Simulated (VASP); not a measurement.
# From one sheet to two: 1T-HfS2 monolayer, part 3 of 8

What are the lattice, gap and band positions of 1T-HfS2 monolayer, and what does a second sheet change?

VASP 6.6.1, plane waves and PAW; the level of theory is named at each step.

So far, gap on the k-mesh (eV): step 2 (relaxing the monolayer) 1.18; step 3 (a second relaxation) 1.18.

## Step 6: The slab in a field, field 0.1

Level of this step: PBE with D3(BJ); plane waves and PAW (Hf, S) (VASP).

The input, INCAR:

```
SYSTEM = HfS2
PREC = Normal
ENCUT = 350
EDIFF = 1E-06
NELM = 120
ISMEAR = 0
SIGMA = 0.03
LREAL = .FALSE.
ALGO = Fast
GGA = PE
IVDW = 12
NBANDS = 14
LASPH = .TRUE.
LORBIT = 11
LWAVE = .FALSE.
LCHARG = .FALSE.
KPAR = 4
IDIPOL = 3
LDIPOL = .TRUE.
DIPOL = 0.5 0.5 0.5
EFIELD = 0.1
```

The input, POSCAR:

```
HfS2
1.0
    3.6019805965      0.0000000000      0.0000000000
   -1.8009902983      3.1194067006      0.0000000000
    0.0000000000      0.0000000000     22.0000000000
Hf S
1 2
Direct
    0.0000000000      0.0000000000      0.5000000000
    0.3333333333      0.6666666667      0.4338716141
    0.6666666667      0.3333333333      0.5661283859
```

The input, KPOINTS:

```
Automatic mesh
0
Gamma
12 12 1
0 0 0
```

The projector-augmented-wave data sets are Hf and S (PBE family, release 64).

On the command line:

```sh
$ mpirun -np 4 vasp_std
```

The program printed:

```text
[... set-up lines as in an earlier step ...]
 entering main loop
       N       E                     dE             d eps       ncg     rms          rms(c)
DAV:   1     0.963067726345E+02    0.96307E+02   -0.40647E+03   532   0.585E+02
DAV:   2    -0.110045698316E+02   -0.10731E+03   -0.10052E+03   928   0.138E+02
DAV:   3    -0.244759206123E+02   -0.13471E+02   -0.13341E+02   718   0.583E+01
DAV:   4    -0.248117489419E+02   -0.33583E+00   -0.33433E+00   726   0.113E+01
[...]
RMM:  20    -0.229493805439E+02   -0.17287E-05   -0.50216E-07   437   0.351E-03    0.759E-04
RMM:  21    -0.229493844091E+02   -0.38653E-05   -0.26916E-07   446   0.263E-03    0.528E-04
RMM:  22    -0.229493849833E+02   -0.57418E-06   -0.58047E-08   338   0.161E-03
   1 F= -.23642147E+02 E0= -.23642147E+02  d E =-.551749E-17
```

Wall time 14 s (4 MPI ranks of AMD EPYC 7R43, shared host); peak memory 0.66 GiB; 51 s of CPU time.

Parts of OUTCAR (step 6):

```text
 Edisp (eV)   -0.69276

  Total       0.02349     0.02349    -0.01727    -0.00000     0.00000     0.00000
  in kB       0.15224     0.15224    -0.11192    -0.00000     0.00000     0.00000
  external pressure =        0.06 kB  Pullay stress =        0.00 kB

 POSITION                                       TOTAL-FORCE (eV/Angst)
 -----------------------------------------------------------------------------------
      0.00000      0.00000     11.00000        -0.000000     -0.000000     -0.041970
     -0.00000      2.07960      9.54518         0.000000      0.000000      0.016337
      1.80099      1.03980     12.45482         0.000000     -0.000000      0.025633
 -----------------------------------------------------------------------------------
    total drift:                                0.000000      0.000000      0.000074

  FREE ENERGIE OF THE ION-ELECTRON SYSTEM (eV)
  ---------------------------------------------------
  free  energy   TOTEN  =       -23.6421468451 eV

  energy  without entropy=      -23.6421468451  energy(sigma->0) =      -23.64214685

[... 2 parts as in an earlier step ...]

[... 1 further part left out ...]
[key lines of the parts left out:]
E-fermi :  -3.5425
```

This step gave:

```yaml
fermi_energy: -3.542 eV
dipole_moment: 0, 0, 0.02924 e·Å
```

Energy at zero smearing: -23.64215 eV.

## Step 7: With spin-orbit coupling

This step: PBE with D3(BJ), spin-orbit coupling; plane waves and PAW (Hf, S) (VASP 6.6.1).

For heavy elements spin-orbit coupling shifts the highest filled levels.

Edit INCAR of step 6 so:

```diff
@@ -11,5 +11,9 @@
 IVDW = 12
-NBANDS = 14
+LNONCOLLINEAR = .TRUE.
+MAGMOM = 0 0 0 0 0 0 0 0 0
+NBANDS = 28
+GGA_COMPAT = .FALSE.
 LASPH = .TRUE.
-LORBIT = 11
+LSORBIT = .TRUE.
+LMAXMIX = 4
 LWAVE = .FALSE.
@@ -20,2 +24 @@
 DIPOL = 0.5 0.5 0.5
-EFIELD = 0.1
```

POSCAR is that of step 6.

KPOINTS is that of step 6.

The input, KPOINTS_OPT:

```
Line mode
14
Line-mode
Reciprocal
  0.00000000   0.00000000   0.00000000 GAMMA
  0.50000000   0.00000000   0.00000000 M

  0.50000000   0.00000000   0.00000000 M
  0.33333333   0.33333333   0.00000000 K

  0.33333333   0.33333333   0.00000000 K
  0.00000000   0.00000000   0.00000000 GAMMA
```

On the command line:

```sh
$ mpirun -np 4 vasp_ncl
```

The program printed:

```text
[... set-up lines as in an earlier step ...]
 entering main loop
       N       E                     dE             d eps       ncg     rms          rms(c)
DAV:   1     0.985176346535E+02    0.98518E+02   -0.40449E+03  1104   0.591E+02
DAV:   2    -0.826217141485E+01   -0.10678E+03   -0.10033E+03  1672   0.144E+02
DAV:   3    -0.243831367243E+02   -0.16121E+02   -0.15955E+02  1456   0.636E+01
DAV:   4    -0.248616205617E+02   -0.47848E+00   -0.47669E+00  1456   0.137E+01
DAV:   5    -0.248762412938E+02   -0.14621E-01   -0.14611E-01  1552   0.230E+00    0.160E+01
RMM:   6    -0.231743658355E+02    0.17019E+01   -0.29580E+00  1168   0.781E+00    0.904E+00
RMM:   7    -0.230927128505E+02    0.81653E-01   -0.21500E+00  1260   0.665E+00    0.280E+00
RMM:   8    -0.230350765429E+02    0.57636E-01   -0.31460E-01  1214   0.323E+00    0.123E+00
RMM:   9    -0.230308617952E+02    0.42147E-02   -0.24260E-02  1386   0.113E+00    0.400E-01
RMM:  10    -0.230291614481E+02    0.17003E-02   -0.14605E-02  1418   0.636E-01    0.255E-01
RMM:  11    -0.230284542883E+02    0.70716E-03   -0.22617E-03  1329   0.303E-01    0.104E-01
RMM:  12    -0.230283062403E+02    0.14805E-03   -0.91537E-04  1497   0.172E-01    0.743E-02
RMM:  13    -0.230282991034E+02    0.71369E-05   -0.45008E-04  1389   0.114E-01    0.290E-02
RMM:  14    -0.230283612126E+02   -0.62109E-04   -0.34314E-04  1406   0.891E-02    0.666E-02
RMM:  15    -0.230283478964E+02    0.13316E-04   -0.54898E-05  1357   0.444E-02    0.196E-02
RMM:  16    -0.230286515032E+02   -0.30361E-03   -0.59639E-05  1377   0.412E-02    0.153E-02
RMM:  17    -0.230287071271E+02   -0.55624E-04   -0.15774E-05  1377   0.208E-02    0.104E-02
RMM:  18    -0.230287773950E+02   -0.70268E-04   -0.84888E-06  1402   0.133E-02    0.159E-03
RMM:  19    -0.230288097648E+02   -0.32370E-04   -0.27014E-06  1299   0.762E-03    0.542E-03
RMM:  20    -0.230288312411E+02   -0.21476E-04   -0.61583E-07  1007   0.417E-03    0.275E-03
RMM:  21    -0.230288489147E+02   -0.17674E-04   -0.12758E-06  1133   0.526E-03    0.327E-03
RMM:  22    -0.230288495690E+02   -0.65428E-06   -0.15773E-07   924   0.242E-03
   1 F= -.23721611E+02 E0= -.23721611E+02  d E =-.898776E-19  mag=    -0.0000     0.0000    -0.0000
 Start KPOINTS_OPT (optional k-point list driver)
k-point batch [1-19\42]
       N       E                     dE             ncg
DAV:   1    -0.358107596258E+03   -0.52413E+04     1064
DAV:   2    -0.223299813412E+04   -0.18749E+04     1640
DAV:   3    -0.253439118841E+04   -0.30139E+03     1456
DAV:   4    -0.254315862957E+04   -0.87674E+01     1456
DAV:   5    -0.254339996295E+04   -0.24133E+00     1580
DAV:   6    -0.254340642537E+04   -0.64624E-02     1512
DAV:   7    -0.254340677582E+04   -0.35045E-03     1672
DAV:   8    -0.254340678431E+04   -0.84819E-05     1388
DAV:   9    -0.254340678478E+04   -0.47749E-06     1188
[...]
k-point batch [39-42\42]
       N       E                     dE             ncg
DAV:   1     0.540538600180E+04   -0.15930E+03      232
DAV:   2     0.506336125066E+04   -0.34202E+03      340
DAV:   3     0.499735148109E+04   -0.66010E+02      312
DAV:   4     0.499524192560E+04   -0.21096E+01      336
DAV:   5     0.499519104490E+04   -0.50881E-01      336
DAV:   6     0.499519014775E+04   -0.89714E-03      360
DAV:   7     0.499519012190E+04   -0.25857E-04      344
DAV:   8     0.499519012141E+04   -0.48707E-06      288
```

Run time: 95 s. Hardware: 4 MPI ranks; peak memory 1.6 GiB.

Parts of OUTCAR (step 7):

```text
   k-points           NKPTS =     19   k-points in BZ     NKDIM =     19   number of bands    NBANDS=     28

   NELECT =      16.0000    total number of electrons

 E-fermi :  -3.4667

 k-point     1 :       0.0000    0.0000    0.0000
  band No.  band energies     occupation
    ...
     12      -4.6862      1.00000
     13      -3.7775      1.00000
     14      -3.7775      1.00000
     15      -3.6437      1.00000
     16      -3.6437      1.00000
     17      -1.6970      0.00000
     18      -1.6970      0.00000
     19      -1.6628      0.00000
     20      -1.6628      0.00000
     21      -0.9308      0.00000
    ...

 Edisp (eV)   -0.69276

  Total      -0.04195    -0.04195    -0.05046     0.00000     0.00000     0.00000
  in kB      -0.27189    -0.27189    -0.32703     0.00000     0.00000     0.00000
  external pressure =       -0.29 kB  Pullay stress =        0.00 kB

 POSITION                                       TOTAL-FORCE (eV/Angst)
 -----------------------------------------------------------------------------------
      0.00000      0.00000     11.00000         0.000000      0.000000     -0.000000
     -0.00000      2.07960      9.54518        -0.000000      0.000000      0.006778
      1.80099      1.03980     12.45482         0.000000     -0.000000     -0.006778
 -----------------------------------------------------------------------------------
    total drift:                               -0.000000      0.000000     -0.000000

  FREE ENERGIE OF THE ION-ELECTRON SYSTEM (eV)
  ---------------------------------------------------
  free  energy   TOTEN  =       -23.7216114308 eV

  energy  without entropy=      -23.7216114308  energy(sigma->0) =      -23.72161143

 vacuum level on the upper side and lower side of the slab         2.523         2.523

 Spin-Orbit-Coupling matrix elements
 Ion:    1  E_soc:     -0.1589394
 Ion:    2  E_soc:     -0.0031674
 Ion:    3  E_soc:     -0.0031674

[... 8 parts as in an earlier step ...]

[... 8 further parts left out ...]
```

This step gave:

```yaml
free_energy_toten: -23.72 eV
fermi_energy: -3.467 eV
least_gap_on_mesh_and_path: 1.111 eV
least_direct_gap_on_mesh_and_path: 1.947 eV
dipole_moment: 0, 0, 0 e·Å
```

On-site spin-orbit energy by atom:

| atom | on-site spin-orbit energy (eV) |
| --- | --- |
| Hf1 | -0.159 |
| S2 | -0.003 |
| S3 | -0.003 |

The electronic bands at the labelled points (eV, zero at the valence-band top; v1 is the highest filled band, c1 the lowest empty one):

| point | v4 | v3 | v2 | v1 | c1 | c2 | c3 | c4 |
| --- | --- | --- | --- | --- | --- | --- | --- | --- |
| Γ | -0.13 | -0.13 | 0.00 | 0.00 | 1.95 | 1.95 | 1.98 | 1.98 |
| 0.46 of the way | -0.93 | -0.93 | -0.61 | -0.61 | 1.61 | 1.61 | 3.14 | 3.14 |
| M | -1.46 | -1.46 | -1.09 | -1.09 | 1.11 | 1.11 | 4.01 | 4.01 |
| 0.46 of the way | -1.98 | -1.98 | -1.47 | -1.47 | 1.88 | 1.88 | 3.79 | 3.79 |
| K | -1.99 | -1.99 | -1.88 | -1.88 | 2.74 | 2.74 | 3.43 | 3.43 |
| 0.46 of the way | -1.80 | -1.80 | -0.77 | -0.77 | 2.31 | 2.31 | 2.61 | 2.61 |
| Γ | -0.13 | -0.13 | 0.00 | 0.00 | 1.95 | 1.95 | 1.98 | 1.98 |

On this path the gap is indirect, 1.11 eV, with the valence top at Γ and the conduction bottom at M. The least direct gap is 1.95 eV.

## Step 8: A rigid stacking

This step: PBE with D3(BJ); plane waves and PAW (Hf, S) (VASP 6.6.1).

System of this step: bilayer of 1T-HfS2 monolayer. The cell holds 6 atoms: 2 Hf and 4 S. Cell: a = 3.602 Å, b = 3.602 Å, c = 25.919 Å, α = 90.0°, β = 90.0°, γ = 120.0°. upper sheet same orientation, shifted by (0.00, 0.00). Vacuum lies along c.

Two rigid sheets are set at a typed distance in several high-symmetry stackings, to find where to start. The upper sheet is shifted or turned in the plane and never flipped over.

The input, INCAR:

```
SYSTEM = HfS2
PREC = Normal
ENCUT = 350
EDIFF = 1E-05
NELM = 120
ISMEAR = 0
SIGMA = 0.03
LREAL = .FALSE.
ALGO = Fast
GGA = PE
IVDW = 12
NBANDS = 22
LASPH = .TRUE.
LORBIT = 11
LWAVE = .FALSE.
LCHARG = .FALSE.
KPAR = 4
IDIPOL = 3
LDIPOL = .TRUE.
DIPOL = 0.5 0.5 0.5
```

The input, POSCAR:

```
HfS2
1.0
    3.6019805965      0.0000000000      0.0000000000
   -1.8009902983      3.1194067006      0.0000000000
    0.0000000000      0.0000000000     25.9192979592
Hf S
2 4
Direct
    0.0000000000      0.0000000000      0.3840699900
    0.0000000000      0.0000000000      0.6159300100
    0.3333333300      0.6666666700      0.3279409800
    0.6666666700      0.3333333300      0.4401990000
    0.3333333300      0.6666666700      0.5598010000
    0.6666666700      0.3333333300      0.6720590200
```

KPOINTS is that of step 7.

On the command line:

```sh
$ mpirun -np 4 vasp_std
```

The program printed:

```text
[banner, memory and clock lines left out]
running    4 mpi-ranks, on    1 nodes
 distrk:  each k-point on    1 cores,    4 groups
 distr:  one band on    1 cores,    1 groups

 POSCAR found type information on POSCAR HfS
 POSCAR found :  2 types and       6 ions
 LDA part: xc-table for (Slater+PW92), standard interpolation
 POSCAR, INCAR and KPOINTS ok, starting setup
 FFT: planning ... GRIDC
 FFT: planning ... GRID_SOFT
 FFT: planning ... GRID
 WAVECAR not read
 entering main loop
       N       E                     dE             d eps       ncg     rms          rms(c)
DAV:   1     0.185498684579E+03    0.18550E+03   -0.93143E+03   836   0.811E+02
DAV:   2    -0.243091252078E+02   -0.20981E+03   -0.20200E+03  1278   0.187E+02
DAV:   3    -0.488357894758E+02   -0.24527E+02   -0.24230E+02  1066   0.735E+01
DAV:   4    -0.495436069265E+02   -0.70782E+00   -0.70505E+00  1074   0.148E+01
DAV:   5    -0.495712459834E+02   -0.27639E-01   -0.27624E-01  1160   0.287E+00    0.217E+01
RMM:   6    -0.460861220868E+02    0.34851E+01   -0.76044E+00   887   0.108E+01    0.126E+01
RMM:   7    -0.460995856534E+02   -0.13464E-01   -0.78939E+00   918   0.106E+01    0.425E+00
RMM:   8    -0.458740796551E+02    0.22551E+00   -0.12648E+00   868   0.556E+00    0.244E+00
RMM:   9    -0.458790955461E+02   -0.50159E-02   -0.12886E-01   992   0.205E+00    0.131E+00
RMM:  10    -0.458800118478E+02   -0.91630E-03   -0.43365E-02  1145   0.881E-01    0.360E-01
RMM:  11    -0.458800678353E+02   -0.55988E-04   -0.55173E-03  1216   0.361E-01    0.349E-01
RMM:  12    -0.458789666380E+02    0.11012E-02   -0.16362E-03   995   0.175E-01    0.177E-01
RMM:  13    -0.458789969624E+02   -0.30324E-04   -0.50275E-03  1084   0.251E-01    0.163E-01
RMM:  14    -0.458788753204E+02    0.12164E-03   -0.32615E-04   990   0.988E-02    0.121E-01
RMM:  15    -0.458788670083E+02    0.83120E-05   -0.32791E-04  1018   0.700E-02    0.389E-02
RMM:  16    -0.458792224176E+02   -0.35541E-03   -0.13403E-03  1234   0.124E-01    0.149E-01
RMM:  17    -0.458791408493E+02    0.81568E-04   -0.10382E-04   947   0.457E-02    0.997E-02
RMM:  18    -0.458791431102E+02   -0.22608E-05   -0.61694E-04  1177   0.810E-02    0.248E-02
RMM:  19    -0.458791527204E+02   -0.96103E-05   -0.31081E-05   689   0.270E-02
   1 F= -.47538437E+02 E0= -.47538437E+02  d E =-.232025E-14
```

Run time: 28 s. Hardware: 4 MPI ranks; peak memory 0.77 GiB.

Parts of OUTCAR (step 8):

```text
   k-points           NKPTS =     19   k-points in BZ     NKDIM =     19   number of bands    NBANDS=     22

   ENCUT  =  350.0 eV  25.72 Ry    5.07 a.u.   5.49  5.49 39.54*2*pi/ulx,y,z

   NELECT =      32.0000    total number of electrons

 E-fermi :  -1.7350

 k-point     1 :       0.0000    0.0000    0.0000
  band No.  band energies     occupation
    ...
     12      -2.4058      2.00000
     13      -1.9396      2.00000
     14      -1.9396      2.00000
     15      -1.8860      2.00000
     16      -1.8860      2.00000
     17       0.1327      0.00000
     18       0.1327      0.00000
     19       0.1496      0.00000
     20       0.1496      0.00000
     21       0.7722      0.00000
    ...

 Edisp (eV)   -1.65928

  Total      -0.22082    -0.22082    -0.47546     0.00000     0.00000     0.00000
  in kB      -1.21481    -1.21481    -2.61572     0.00000     0.00000     0.00000
  external pressure =       -1.68 kB  Pullay stress =        0.00 kB

 POSITION                                       TOTAL-FORCE (eV/Angst)
 -----------------------------------------------------------------------------------
      0.00000      0.00000      9.95482        -0.000000     -0.000000      0.045067
      0.00000      0.00000     15.96447        -0.000000      0.000000     -0.045067
     -0.00000      2.07960      8.50000         0.000000     -0.000000      0.002483
      1.80099      1.03980     11.40965         0.000000      0.000000      0.036233
     -0.00000      2.07960     14.50965        -0.000000     -0.000000     -0.036233
      1.80099      1.03980     17.41930        -0.000000      0.000000     -0.002483
 -----------------------------------------------------------------------------------
    total drift:                               -0.000000     -0.000000     -0.000000

  FREE ENERGIE OF THE ION-ELECTRON SYSTEM (eV)
  ---------------------------------------------------
  free  energy   TOTEN  =       -47.5384370938 eV

  energy  without entropy=      -47.5384370938  energy(sigma->0) =      -47.53843709

 vacuum level on the upper side and lower side of the slab         4.148         4.148

[... 2 parts as in an earlier step ...]

[... 14 further parts left out ...]
```

This step gave:

| Quantity | Value |
| --- | --- |
| electronic cycles | 19 |
| electrons | 32 |
| free energy (TOTEN) | -47.54 eV |
| Fermi energy | -1.735 eV |
| gap on the k-mesh | 1.115 eV |
| least direct gap on the k-mesh | 2.019 eV |

Energy at zero smearing: -47.53844 eV.

## Step 9: A rigid stacking

INCAR is that of step 8.

The input, POSCAR:

```
HfS2
1.0
    3.6019805965      0.0000000000      0.0000000000
   -1.8009902983      3.1194067006      0.0000000000
    0.0000000000      0.0000000000     25.9192979592
Hf S
2 4
Direct
    0.0000000000      0.0000000000      0.3840699900
    0.3333333300      0.6666666700      0.6159300100
    0.3333333300      0.6666666700      0.3279409800
    0.6666666700      0.3333333300      0.4401990000
    0.6666666700      0.3333333300      0.5598010000
    0.0000000000      1.0000000000      0.6720590200
```

KPOINTS is that of step 8.

On the command line:

```sh
$ mpirun -np 4 vasp_std
```

The program printed:

```text
[... set-up lines as in an earlier step ...]
 entering main loop
       N       E                     dE             d eps       ncg     rms          rms(c)
DAV:   1     0.184224382796E+03    0.18422E+03   -0.93254E+03   836   0.811E+02
DAV:   2    -0.237787413105E+02   -0.20800E+03   -0.20074E+03  1276   0.187E+02
DAV:   3    -0.486943225717E+02   -0.24916E+02   -0.24623E+02  1070   0.736E+01
DAV:   4    -0.494353899911E+02   -0.74107E+00   -0.73825E+00  1104   0.150E+01
[...]
RMM:  18    -0.457857318298E+02    0.10364E-04   -0.77317E-05   866   0.337E-02    0.525E-03
RMM:  19    -0.457857707023E+02   -0.38872E-04   -0.11094E-05   597   0.153E-02    0.310E-03
RMM:  20    -0.457857800021E+02   -0.92998E-05   -0.28077E-06   463   0.769E-03
   1 F= -.47440215E+02 E0= -.47440215E+02  d E =-.506473E-15
```

Run time: 30 s. Hardware: 4 MPI ranks; peak memory 0.72 GiB; 1.9 min of CPU time.

OUTCAR, selected parts (step 9):

```text
 Edisp (eV)   -1.65444

  Total      -0.29434    -0.29434     0.52630     0.00000    -0.00000     0.00000
  in kB      -1.61928    -1.61928     2.89539     0.00000    -0.00000     0.00000
  external pressure =       -0.11 kB  Pullay stress =        0.00 kB

 POSITION                                       TOTAL-FORCE (eV/Angst)
 -----------------------------------------------------------------------------------
      0.00000      0.00000      9.95482        -0.000000     -0.000000      0.022732
     -0.00000      2.07960     15.96447         0.000000     -0.000000     -0.022732
     -0.00000      2.07960      8.50000        -0.000000     -0.000000      0.003769
      1.80099      1.03980     11.40965        -0.000000      0.000000     -0.246096
      1.80099      1.03980     14.50965         0.000000     -0.000000      0.246096
      0.00000      0.00000     17.41930        -0.000000     -0.000000     -0.003769
 -----------------------------------------------------------------------------------
    total drift:                               -0.000007      0.000005      0.000283

  FREE ENERGIE OF THE ION-ELECTRON SYSTEM (eV)
  ---------------------------------------------------
  free  energy   TOTEN  =       -47.4402150049 eV

  energy  without entropy=      -47.4402150049  energy(sigma->0) =      -47.44021500

[... 2 parts as in an earlier step ...]

[... 1 further part left out ...]
[key lines of the parts left out:]
E-fermi :  -1.7065
```

Energy at zero smearing: -47.44022 eV.

[end of part 3 of 8]

[Lines on the potential files, build, host, timing and source positions are cut from VASP's logs without a mark.]

[Logs are printed without paths, hosts, clocks, repeated set-up lines and the standing remarks that a program may print on its own settings, such as how far it seeks lower states.]

[Hosts, paths, dates, database ids (printed as entryN), source tags and the programs' standing remarks are cut or masked in the printed files.]

[Runs that stopped without an error message from VASP are left out.]

[In band tables of VASP the shares of atoms and orbitals are scaled to a sum of 1 inside the atoms' spheres.]
